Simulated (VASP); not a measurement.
Calculation: PBEsol GGA, VASP's PBE PAW potentials (set 64) (plane waves; VASP 6.6.1).

The input files of a VASP run:

**KPOINTS**
```
k-points along high-symmetry lines
10
Line-mode
Reciprocal
  0.000000   0.000000   0.000000 ! GAMMA
  0.500000   0.000000   0.000000 ! M

  0.500000   0.000000   0.000000 ! M
  0.333333   0.333333   0.000000 ! K

  0.333333   0.333333   0.000000 ! K
  0.000000   0.000000   0.000000 ! GAMMA

  0.000000   0.000000   0.000000 ! GAMMA
  0.000000   0.000000   0.500000 ! A

  0.000000   0.000000   0.500000 ! A
  0.500000   0.000000   0.500000 ! L

  0.500000   0.000000   0.500000 ! L
  0.333333   0.333333   0.500000 ! H

  0.333333   0.333333   0.500000 ! H
  0.000000   0.000000   0.500000 ! A

  0.500000   0.000000   0.500000 ! L
  0.500000   0.000000   0.000000 ! M

  0.333333   0.333333   0.500000 ! H
  0.333333   0.333333   0.000000 ! K
```

POSCAR:
```
Y5Si3
1
    8.3719908622    -0.0000000000    -0.0000000000
   -4.1859954311     7.2503568157     0.0000000000
   -0.0000000000    -0.0000000000     6.2844367034
Y Si
10 6
Direct
  1.0000000000   0.7565195819   0.7500000000
  0.0000000000   0.2434804181   0.2500000000
  0.2434804181   1.0000000000   0.2500000000
  0.7565195819   1.0000000000   0.7500000000
  0.2434804181   0.2434804181   0.7500000000
  0.7565195819   0.7565195819   0.2500000000
  0.3333330000   0.6666670000   0.5000000000
  0.6666670000   0.3333330000   0.5000000000
  0.6666670000   0.3333330000   0.0000000000
  0.3333330000   0.6666670000   0.0000000000
  0.3944366448   1.0000000000   0.7500000000
  0.6055633552   1.0000000000   0.2500000000
  0.3944366448   0.3944366448   0.2500000000
  0.6055633552   0.6055633552   0.7500000000
  0.0000000000   0.3944366448   0.7500000000
  0.0000000000   0.6055633552   0.2500000000
```

INCAR:
```
SYSTEM = Y5Si3
PREC = Accurate
ENCUT = 400
EDIFF = 1E-7
NELM = 100
ALGO = Normal
LREAL = Auto
LASPH = .TRUE.
ISMEAR = 0
SIGMA = 0.05
GGA = PS
LMAXMIX = 4
LWAVE = .FALSE.
LCHARG = .FALSE.
LORBIT = 11
ICHARG = 11
```

POTCAR, in this order: Y_sv Si (PBE.64 set). Program: vasp_std. Read from the step before: CHGCAR.

The run wrote:

**OSZICAR**
```
       N       E                     dE             d eps       ncg     rms          rms(c)
DAV:   1     0.729962787996E+03    0.72996E+03   -0.56391E+04 14496   0.133E+03
DAV:   2    -0.223692607401E+02   -0.75233E+03   -0.72593E+03 15600   0.361E+02
DAV:   3    -0.104352887380E+03   -0.81984E+02   -0.79533E+02 22344   0.723E+01
DAV:   4    -0.114217796703E+03   -0.98649E+01   -0.97776E+01 22536   0.230E+01
DAV:   5    -0.114814923916E+03   -0.59713E+00   -0.59648E+00 20184   0.502E+00
DAV:   6    -0.114832810051E+03   -0.17886E-01   -0.17882E-01 22696   0.101E+00
DAV:   7    -0.114833402104E+03   -0.59205E-03   -0.59199E-03 20232   0.155E-01
DAV:   8    -0.114833425652E+03   -0.23548E-04   -0.23546E-04 22208   0.313E-02
DAV:   9    -0.114833426725E+03   -0.10738E-05   -0.10738E-05 18048   0.567E-03
DAV:  10    -0.114833426780E+03   -0.54553E-07   -0.54112E-07 15024   0.125E-03
   1 F= -.11483343E+03 E0= -.11482577E+03  d E =-.153120E-01
```

File OUTCAR:
```
 val. band max:        4.5238966817   @ k =   0.1111   0.1111   0.0000

 cond. band min:       4.5272120780   @ k =   0.3333   0.3333   0.2222



 k-point     1 :       0.0000    0.0000    0.0000
  band No.  band energies     occupation
      1     -37.6745      2.00000
      2     -37.6361      2.00000
      3     -37.6352      2.00000
      4     -37.6351      2.00000
      5     -37.6226      2.00000
      6     -37.6225      2.00000
      7     -37.6148      2.00000
      8     -37.6027      2.00000
      9     -37.5098      2.00000
     10     -37.5092      2.00000
     11     -18.2322      2.00000
     12     -18.2244      2.00000
     13     -17.9212      2.00000
     14     -17.9211      2.00000
     15     -17.8406      2.00000
     16     -17.8404      2.00000
     17     -17.8183      2.00000
     18     -17.8182      2.00000
     19     -17.7698      2.00000
     20     -17.7697      2.00000
     21     -17.7533      2.00000
     22     -17.7129      2.00000
     23     -17.7128      2.00000
     24     -17.6812      2.00000
     25     -17.6812      2.00000
     26     -17.6783      2.00000
     27     -17.6400      2.00000
     28     -17.6400      2.00000
     29     -17.5684      2.00000
     30     -17.5674      2.00000
     31     -17.5328      2.00000
     32     -17.5328      2.00000
     33     -17.5116      2.00000
     34     -17.5115      2.00000
     35     -17.5030      2.00000
     36     -17.5030      2.00000
     37     -17.5005      2.00000
     38     -17.5004      2.00000
     39     -17.2160      2.00000
     40     -17.2126      2.00000
     41      -3.9050      2.00000
     42      -2.5161      2.00000
     43      -2.5159      2.00000
     44      -1.9892      2.00000
     45      -1.9891      2.00000
     46      -1.9365      2.00000
     47       0.7243      2.00000
     48       1.2188      2.00000
     49       1.5869      2.00000
     50       1.5870      2.00000
     51       2.0387      2.00000
     52       2.0387      2.00000
...
```

The density is held fixed in this step, so its total energy and stress have no physical meaning.

The structure comes from a computed database's Y5Si3 entry (P6_3/mcm); how it stands against other phases isn't given here. It was relaxed first.
